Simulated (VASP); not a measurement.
Input:

```
CoPdO2
1.0
    1.45589     0.84056     6.05846
   -1.45589     0.84056     6.05846
    0.00000    -1.68111     6.05846
Co Pd O
1 1 2
Direct
  0.50000   0.50000   0.50000
  0.00000   0.00000   0.00000
  0.88753   0.88753   0.88753
  0.11247   0.11247   0.11247
```

Method: PBE GGA, VASP's PBE PAW potentials (set 64) (plane waves; VASP). Numerical set-up: 400 eV cut-off, 9×9×9 Γ-centred mesh, first-order Methfessel-Paxton smearing of 0.20 eV, potentials Co Pd O.

The run has a spin-polarised start. Other spin orders were not tried in this run.

Task: Give the spin-up energies of bands 6 to 19 at the high-symmetry points, in eV from the Fermi level.

Result: 
```json
[
 {"band": "6", "Γ": "-4.68", "T": "-5.41", "H2": "-5.67", "L": "-5.02", "S0": "-5.62", "F": "-5.21"},
 {"band": "7", "Γ": "-3.64", "T": "-4.64", "H2": "-4.71", "L": "-4.89", "S0": "-4.83", "F": "-4.01"},
 {"band": "8", "Γ": "-2.62", "T": "-3.20", "H2": "-4.66", "L": "-4.33", "S0": "-4.55", "F": "-3.95"},
 {"band": "9", "Γ": "-2.62", "T": "-3.20", "H2": "-2.45", "L": "-3.91", "S0": "-2.40", "F": "-3.93"},
 {"band": "10", "Γ": "-2.39", "T": "-2.38", "H2": "-2.25", "L": "-2.07", "S0": "-2.27", "F": "-2.76"},
 {"band": "11", "Γ": "-2.39", "T": "-2.38", "H2": "-2.22", "L": "-1.43", "S0": "-2.24", "F": "-1.74"},
 {"band": "12", "Γ": "-1.62", "T": "-1.47", "H2": "-1.84", "L": "-1.31", "S0": "-1.85", "F": "-1.45"},
 {"band": "13", "Γ": "-1.62", "T": "-1.47", "H2": "-1.21", "L": "-0.98", "S0": "-1.21", "F": "-0.98"},
 {"band": "14", "Γ": "-1.39", "T": "-0.81", "H2": "-1.10", "L": "-0.75", "S0": "-1.11", "F": "-0.81"},
 {"band": "15", "Γ": "-1.39", "T": "-0.81", "H2": "-0.70", "L": "-0.45", "S0": "-0.68", "F": "-0.45"},
 {"band": "16", "Γ": "-0.95", "T": "-0.54", "H2": "0.29", "L": "0.59", "S0": "0.28", "F": "-0.03"},
 {"band": "17", "Γ": "1.84", "T": "1.58", "H2": "1.13", "L": "1.08", "S0": "1.14", "F": "1.74"},
 {"band": "18", "Γ": "1.84", "T": "1.58", "H2": "1.49", "L": "1.47", "S0": "1.46", "F": "1.78"},
 {"band": "19", "Γ": "2.52", "T": "3.76", "H2": "6.79", "L": "3.45", "S0": "7.07", "F": "3.48"}
]
```

The moments vanished in this run, so the spin-down bands are practically the same.

It has no gap at this level: it comes out as a metal or semimetal.

The structure is a stretched copy of a computed database's CoPdO2 entry, under tension at this level (pressure -14.8 GPa), so the bands aren't those of the equilibrium crystal; how it stands against other phases isn't given here. The cell was not relaxed at this level. The run is one of a series of settings (NBANDS = 28 against the base run), some of them coarse on purpose.
